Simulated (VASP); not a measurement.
Output of a VASP run:

OUTCAR:
```
 ion  position               nearest neighbor table
   1  0.333  0.667  0.340-   9 2.48  10 2.48  11 2.48   8 2.51   6 2.51   6 2.51   8 2.51   7 2.51
                             7 2.51
   2  0.667  0.333  0.417-   6 2.43   7 2.43   8 2.43   9 2.51  11 2.51  11 2.51   9 2.51  10 2.51
                            10 2.51  13 2.54  14 2.54  12 2.54
   3  0.000  0.000  0.500-  10 2.49  16 2.49  11 2.49  17 2.49   9 2.49  15 2.49  14 2.51  12 2.51
                            14 2.51  12 2.51  13 2.51  13 2.51
   4  0.333  0.667  0.583-  18 2.43  19 2.43  20 2.43  15 2.51  17 2.51  17 2.51  15 2.51  16 2.51
                            16 2.51  13 2.54  14 2.54  12 2.54
   5  0.667  0.333  0.660-  15 2.48  16 2.48  17 2.48  20 2.51  18 2.51  18 2.51  20 2.51  19 2.51
                            19 2.51
   6  0.832  0.168  0.339-   2 2.43  11 2.49  10 2.49   7 2.49   8 2.49   1 2.51   1 2.51   7 2.52
                             8 2.52
   7  0.832  0.664  0.339-   2 2.43  11 2.49   9 2.49   6 2.49   8 2.49   1 2.51   1 2.51   8 2.52
                             6 2.52
   8  0.336  0.168  0.339-   2 2.43  10 2.49   9 2.49   7 2.49   6 2.49   1 2.51   1 2.51   7 2.52
                             6 2.52
   9  0.166  0.834  0.419-   1 2.48   8 2.49   7 2.49   3 2.49  14 2.49  13 2.49  10 2.50  11 2.50
                             2 2.51   2 2.51  10 2.51  11 2.51
  10  0.166  0.333  0.419-   1 2.48   8 2.49   6 2.49   3 2.49  12 2.49  14 2.49   9 2.50  11 2.50
                             2 2.51   2 2.51   9 2.51  11 2.51
  11  0.667  0.834  0.419-   1 2.48   7 2.49   6 2.49   3 2.49  12 2.49  13 2.49  10 2.50   9 2.50
                             2 2.51   2 2.51  10 2.51   9 2.51
  12  0.500  0.500  0.500-  11 2.49  17 2.49  16 2.49  10 2.49   3 2.51  13 2.51  13 2.51   3 2.51
                            14 2.51  14 2.51   4 2.54   2 2.54
  13  0.500  0.000  0.500-   9 2.49  15 2.49  11 2.49  17 2.49  12 2.51  14 2.51  12 2.51  14 2.51
                             3 2.51   3 2.51   4 2.54   2 2.54
  14  0.000  0.500  0.500-   9 2.49  15 2.49  10 2.49  16 2.49   3 2.51  13 2.51   3 2.51  13 2.51
                            12 2.51  12 2.51   4 2.54   2 2.54
  15  0.834  0.166  0.581-   5 2.48  20 2.49  19 2.49   3 2.49  14 2.49  13 2.49  16 2.50  17 2.50
                             4 2.51   4 2.51  16 2.51  17 2.51
  16  0.834  0.667  0.581-   5 2.48  20 2.49  18 2.49   3 2.49  12 2.49  14 2.49  15 2.50  17 2.50
                             4 2.51   4 2.51  15 2.51  17 2.51
  17  0.333  0.166  0.581-   5 2.48  19 2.49  18 2.49   3 2.49  12 2.49  13 2.49  16 2.50  15 2.50
                             4 2.51   4 2.51  16 2.51  15 2.51
  18  0.168  0.832  0.661-   4 2.43  17 2.49  16 2.49  19 2.49  20 2.49   5 2.51   5 2.51  19 2.52
                            20 2.52
  19  0.168  0.336  0.661-   4 2.43  17 2.49  15 2.49  18 2.49  20 2.49   5 2.51   5 2.51  18 2.52
                            20 2.52
  20  0.664  0.832  0.661-   4 2.43  16 2.49  15 2.49  19 2.49  18 2.49   5 2.51   5 2.51  19 2.52
                            18 2.52
  LATTYP: Found a hexagonal cell.
 ALAT       =     5.0112704224
 C/A-ratio  =     5.0290166754
 Subroutine PRICEL returns:
 Original cell was already a primitive cell.
 Subroutine GETGRP returns: Found 12 space group operations
The static configuration has the point symmetry D_3d.
The dynamic configuration has the point symmetry D_3d.
The overall configuration has the point symmetry D_3d.
 Subroutine INISYM returns: Found 12 space group operations
 Subroutine IBZKPT returns following result:
 Found      8 irreducible k-points:

 Following reciprocal coordinates:
            Coordinates               Weight
  0.000000  0.000000  0.000000      1.000000
  0.142857  0.000000  0.000000      6.000000
  0.285714  0.000000  0.000000      6.000000
  0.428571  0.000000  0.000000      6.000000
  0.142857  0.142857  0.000000      6.000000
  0.285714  0.142857  0.000000     12.000000
  0.428571  0.142857  0.000000      6.000000
  0.285714  0.285714  0.000000      6.000000
   k-points           NKPTS =      8   k-points in BZ     NKDIM =      8   number of bands    NBANDS=    127
   number of dos      NEDOS =    301   number of ions     NIONS =     20
   total plane-waves  NPLWV =  98784
   dimension x,y,z NGX =    28 NGY =   28 NGZ =  126
   dimension x,y,z NGXF=    56 NGYF=   56 NGZF=  252
   ions per type =               5  15
   PREC   = normal    normal or accurate (medium, high low for compatibility)
   ISTART =      1    job   : 0-new  1-cont  2-samecut
   ICHARG =      0    charge: 1-file 2-atom 10-const
   ISPIN  =      2    spin polarized calculation?
   LNONCOLLINEAR =      F non collinear calculations
   LSORBIT =      F    spin-orbit coupling
   INIWAV =      1    electr: 0-lowe 1-rand  2-diag
   ENCUT  =  400.0 eV  29.40 Ry    5.42 a.u.   8.17  8.17 41.10*2*pi/ulx,y,z
   NELM   =    100;   NELMIN=  4; NELMDL=  0     # of ELM steps
   EDIFF  = 0.1E-05   stopping-criterion for ELM
...
```

### OSZICAR
```
       N       E                     dE             d eps       ncg     rms          rms(c)
DAV:   1    -0.119588284443E+03   -0.11959E+03   -0.72559E-03  5210   0.152E+00    0.927E-01
DAV:   2    -0.119767408647E+03   -0.17912E+00   -0.34416E-01  4838   0.106E+01    0.598E+00
DAV:   3    -0.119584482342E+03    0.18293E+00   -0.37466E-01  4682   0.928E+00    0.105E+00
DAV:   4    -0.119582642158E+03    0.18402E-02   -0.87642E-03  4735   0.152E+00    0.199E-01
DAV:   5    -0.119582927246E+03   -0.28509E-03   -0.22769E-03  4911   0.445E-01    0.206E-01
DAV:   6    -0.119582870513E+03    0.56733E-04   -0.59851E-04  4255   0.308E-01    0.853E-02
DAV:   7    -0.119582893877E+03   -0.23364E-04   -0.75989E-05  4785   0.877E-02    0.618E-02
DAV:   8    -0.119582904986E+03   -0.11109E-04   -0.34044E-05  4544   0.920E-02    0.541E-02
DAV:   9    -0.119582913035E+03   -0.80496E-05   -0.17370E-05  4571   0.679E-02    0.267E-02
DAV:  10    -0.119582924725E+03   -0.11690E-04   -0.73955E-06  4572   0.357E-02    0.187E-02
DAV:  11    -0.119582938617E+03   -0.13892E-04   -0.40447E-06  3839   0.295E-02    0.548E-03
DAV:  12    -0.119582956299E+03   -0.17682E-04   -0.18356E-06  2678   0.651E-03    0.331E-03
DAV:  13    -0.119582960862E+03   -0.45632E-05   -0.23952E-07  2415   0.640E-03    0.315E-03
DAV:  14    -0.119582959154E+03    0.17076E-05   -0.21662E-07  2420   0.440E-03    0.268E-03
DAV:  15    -0.119582957301E+03    0.18529E-05   -0.97761E-08  2272   0.299E-03    0.120E-03
DAV:  16    -0.119582956209E+03    0.10921E-05   -0.42795E-08  2255   0.138E-03    0.535E-04
DAV:  17    -0.119582956407E+03   -0.19786E-06   -0.38878E-08  2299   0.106E-03
   1 F= -.11958296E+03 E0= -.11958189E+03  d E =-.319988E-02  mag=    24.6071
```

**OUTCAR**
```
------------------------ aborting loop because EDIFF is reached ----------------------------------------
  FORCE on cell =-STRESS in cart. coord.  units (eV):
  Direction    XX          YY          ZZ          XY          YZ          ZX
  --------------------------------------------------------------------------------------
  Total       -5.7972036     -5.7972031     -0.2101892      0.0000000      0.0000000      0.0000000
  in kB      -16.9461843    -16.9461830     -0.6144179      0.0000000      0.0000000      0.0000000
  external PRESSURE =     -11.5022617 kB  Pullay stress =       0.0000000 kB
  volume of cell :      548.10
      direct lattice vectors                 reciprocal lattice vectors
     5.011270422  0.000000000  0.000000000     0.199550197  0.115210364  0.000000000
    -2.505635211  4.339887325  0.000000000     0.000000000  0.230420729  0.000000000
     0.000000000  0.000000000 25.201762519     0.000000000  0.000000000  0.039679764
 POSITION                                       TOTAL-FORCE (eV/Angst)
 -----------------------------------------------------------------------------------
     -0.00000      2.89326      8.56051         0.000000      0.000000     -0.009803
      2.50564      1.44663     10.51361         0.000000      0.000000      0.012172
      0.00000      0.00000     12.60088         0.000000      0.000000      0.000000
     -0.00000      2.89326     14.68815         0.000000      0.000000     -0.012172
      2.50564      1.44663     16.64125         0.000000      0.000000      0.009803
      3.75016      0.72810      8.54856         0.000482     -0.000278      0.003950
      2.50563      2.88369      8.54856         0.000000      0.000556      0.003950
      1.26110      0.72810      8.54856        -0.000482     -0.000278      0.003950
     -1.25498      3.61782     10.56998        -0.001345      0.000776     -0.001939
      0.00000      1.44412     10.56998        -0.000000     -0.001553     -0.001939
      1.25499      3.61782     10.56998         0.001345      0.000776     -0.001939
      1.25282      2.16994     12.60088         0.000000      0.000000      0.000000
      2.50564      0.00000     12.60088         0.000000      0.000000      0.000000
     -1.25282      2.16994     12.60088         0.000000      0.000000      0.000000
      3.76062      0.72206     14.63178         0.001345     -0.000776      0.001939
      2.50563      2.89577     14.63178         0.000000      0.001553      0.001939
      1.25065      0.72206     14.63178        -0.001345     -0.000776      0.001939
     -1.24453      3.61179     16.65321        -0.000482      0.000278     -0.003950
      0.00000      1.45619     16.65321         0.000000     -0.000556     -0.003950
      1.24453      3.61179     16.65321         0.000482      0.000278     -0.003950
 -----------------------------------------------------------------------------------
    total drift:                                0.000000      0.000000      0.000000
  FREE ENERGIE OF THE ION-ELECTRON SYSTEM (eV)
  ---------------------------------------------------
  free  energy   TOTEN  =      -119.5829564072 eV

  energy  without entropy=     -119.5797565255  energy(sigma->0) =     -119.58188978

 total charge

# of ion       s       p       d       tot
------------------------------------------
    1        0.472   0.399   6.088   6.960
    2        0.474   0.508   6.128   7.110
    3        0.481   0.508   6.119   7.109
    4        0.474   0.508   6.128   7.110
    5        0.472   0.399   6.088   6.960
    6        0.502   0.401   8.311   9.214
    7        0.502   0.401   8.311   9.214
    8        0.502   0.401   8.311   9.214
    9        0.506   0.517   8.323   9.346
   10        0.506   0.517   8.323   9.346
   11        0.506   0.517   8.323   9.346
   12        0.506   0.509   8.313   9.328
   13        0.506   0.509   8.313   9.328
   14        0.506   0.509   8.313   9.328
   15        0.506   0.517   8.323   9.346
   16        0.506   0.517   8.323   9.346
   17        0.506   0.517   8.323   9.346
   18        0.502   0.401   8.311   9.214
   19        0.502   0.401   8.311   9.214
   20        0.502   0.401   8.311   9.214
--------------------------------------------------
tot          9.940   9.357 155.296 174.592

 magnetization (x)
...
```
(Selected blocks of OUTCAR.)

### POSCAR
```
Ni3Fe(111) slab
1
    5.0112704224     0.0000000000     0.0000000000
   -2.5056352112     4.3398873247     0.0000000000
    0.0000000000     0.0000000000    25.2017625193
Fe Ni
5 15
Direct
  0.3333330000   0.6666670000   0.3396790626
  0.6666670000   0.3333330000   0.4171775333
  0.0000000000   0.0000000000   0.5000000000
  0.3333330000   0.6666670000   0.5828224667
  0.6666670000   0.3333330000   0.6603209374
  0.8322307565   0.1677692435   0.3392046952
  0.8322307565   0.6644625129   0.3392046952
  0.3355374871   0.1677692435   0.3392046952
  0.1663783497   0.8336216503   0.4194144800
  0.1663783497   0.3327556994   0.4194144800
  0.6672443006   0.8336216503   0.4194144800
  0.5000000000   0.5000000000   0.5000000000
  0.5000000000   0.0000000000   0.5000000000
  0.0000000000   0.5000000000   0.5000000000
  0.8336216503   0.1663783497   0.5805855200
  0.8336216503   0.6672443006   0.5805855200
  0.3327556994   0.1663783497   0.5805855200
  0.1677692435   0.8322307565   0.6607953048
  0.1677692435   0.3355374871   0.6607953048
  0.6644625129   0.8322307565   0.6607953048
```

Problem. Reconstruct the remaining input files.

Solution. This is not unique; one that fits is the input of the run itself, PBE GGA, plane waves, VASP's PBE PAW potentials (set 64).

**INCAR**
```
# general
SYSTEM  = Ni3Fe(111) slab
PREC    = Normal
ENCUT   = 400
LREAL   = Auto   # projection in real space or not
LASPH   = .TRUE.   # aspherical one-centre terms

# electronic loop
EDIFF   = 1E-6
NELM    = 100
NELMIN  = 4
ALGO    = Normal   # blocked Davidson
LMAXMIX = 4   # l cut-off of mixed one-centre charges

# smearing
ISMEAR  = 1   # Methfessel-Paxton
SIGMA   = 0.1

# functional
GGA     = PE

# spin
ISPIN   = 2
MAGMOM  = 5*3.0 15*0.7

# output
LWAVE   = .FALSE.
LCHARG  = .FALSE.
LORBIT  = 11
LVHAR   = .TRUE.

# other
LDIPOL  = .TRUE.
IDIPOL  = 3
DIPOL   = 0.5 0.5 0.5
```

KPOINTS:
```
Automatic mesh
0
Gamma
7 7 1
0 0 0
```

POTCAR, in this order: Fe Ni (PBE.64 set). Program: vasp_std. Read from the step before: WAVECAR.

The cell is a thin slab with vacuum, built from Ni3Fe (L1_2): (111) face.
